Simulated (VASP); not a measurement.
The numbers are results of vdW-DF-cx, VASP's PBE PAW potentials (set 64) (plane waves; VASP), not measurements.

Input for VASP

**KPOINTS**
```
k-points along high-symmetry lines
10
Line-mode
Reciprocal
  0.000000   0.000000   0.000000 ! GAMMA
  0.500000  -0.000000   0.000000 ! M

  0.500000  -0.000000   0.000000 ! M
  0.333333   0.333333   0.000000 ! K

  0.333333   0.333333   0.000000 ! K
  0.000000   0.000000   0.000000 ! GAMMA

  0.000000   0.000000   0.000000 ! GAMMA
  0.000000   0.000000   0.500000 ! A

  0.000000   0.000000   0.500000 ! A
  0.500000  -0.000000   0.500000 ! L

  0.500000  -0.000000   0.500000 ! L
  0.333333   0.333333   0.500000 ! H

  0.333333   0.333333   0.500000 ! H
  0.000000   0.000000   0.500000 ! A

  0.500000  -0.000000   0.500000 ! L
  0.500000  -0.000000   0.000000 ! M

  0.333333   0.333333   0.500000 ! H
  0.333333   0.333333   0.000000 ! K
```

POSCAR:
```
TiSe2
11.8373540
  0.1475698098  -0.2555984140   0.0000000000
  0.1475698098   0.2555984140   0.0000000000
  0.0000000000   0.0000000000   0.4999999946
Ti Se
1 2
Cartesian
  0.0000000000   0.0000000000   0.4999999946
  0.1475698098   0.0851996417   0.1308865223
  0.1475698098  -0.0851996417   0.3691134723
```

### INCAR
```
SYSTEM = TiSe2
PREC = Accurate; ENCUT = 520; LREAL = .FALSE.
LASPH = .TRUE.; ICHARG = 11
EDIFF = 1E-7; NELM = 100; ALGO = Normal
LMAXMIX = 4
ISMEAR = 0; SIGMA = 0.05
GGA = CX; LUSE_VDW = .TRUE.; AGGAC = 0.0
LWAVE = .FALSE.; LCHARG = .FALSE.; LORBIT = 11
```

POTCAR, in this order: Ti_sv Se (PBE.64 set). Program: vasp_std. Read from the step before: CHGCAR.

The resulting files:

**OSZICAR**
```
       N       E                     dE             d eps       ncg     rms          rms(c)
DAV:   1     0.201851525979E+03    0.20185E+03   -0.12013E+04  2880   0.150E+03
DAV:   2     0.525216353433E+01   -0.19660E+03   -0.19496E+03  3296   0.373E+02
DAV:   3    -0.112895871276E+02   -0.16542E+02   -0.15886E+02  4656   0.978E+01
DAV:   4    -0.117590327187E+02   -0.46945E+00   -0.46729E+00  3296   0.164E+01
DAV:   5    -0.117819041742E+02   -0.22871E-01   -0.22863E-01  4480   0.288E+00
DAV:   6    -0.117821372575E+02   -0.23308E-03   -0.23307E-03  3384   0.265E-01
DAV:   7    -0.117821425411E+02   -0.52836E-05   -0.52840E-05  4544   0.339E-02
DAV:   8    -0.117821425915E+02   -0.50461E-07   -0.50847E-07  3360   0.320E-03
   1 F= -.11782143E+02 E0= -.11779697E+02  d E =-.489032E-02
```

### OUTCAR
```
 val. band max:        5.4117556499   @ k =   0.0000   0.0000   0.0000

 cond. band min:       5.4253155865   @ k =   0.0000   0.0000   0.5000



 k-point     1 :       0.0000    0.0000    0.0000
  band No.  band energies     occupation
      1     -52.2286      2.00000
      2     -28.5918      2.00000
      3     -28.5735      2.00000
      4     -28.5735      2.00000
      5      -9.0018      2.00000
      6      -7.4657      2.00000
      7      -0.4564      2.00000
      8       2.8580      2.00000
      9       2.8580      2.00000
     10       5.4118      1.14546
     11       5.5890      0.00000
     12       5.5890      0.00000
     13       5.6861      0.00000
     14       5.7063      0.00000
     15       5.7063      0.00000
     16       8.4187      0.00000

 k-point     2 :       0.0556    0.0000    0.0000
  band No.  band energies     occupation
      1     -52.2283      2.00000
      2     -28.5911      2.00000
      3     -28.5766      2.00000
      4     -28.5742      2.00000
      5      -8.9666      2.00000
      6      -7.4532      2.00000
      7      -0.4098      2.00000
      8       2.7708      2.00000
      9       2.8676      2.00000
     10       5.1180      2.00000
     11       5.2781      1.99993
     12       5.3978      1.43631
     13       5.6444      0.00000
     14       5.9687      0.00000
     15       5.9849      0.00000
     16       8.3086      0.00000

 k-point     3 :       0.1111    0.0000    0.0000
  band No.  band energies     occupation
      1     -52.2275      2.00000
      2     -28.5892      2.00000
      3     -28.5854      2.00000
      4     -28.5762      2.00000
      5      -8.8626      2.00000
      6      -7.4171      2.00000
      7      -0.2719      2.00000
      8       2.5412      2.00000
      9       2.8933      2.00000
     10       4.3641      2.00000
     11       4.9151      2.00000
     12       5.2924      1.99963
     13       5.5976      0.00000
     14       6.1412      0.00000
...
```

The density is held fixed in this step, so its total energy and stress have no physical meaning.

The compound is TiSe2 in the 1T layered structure. It was relaxed first.
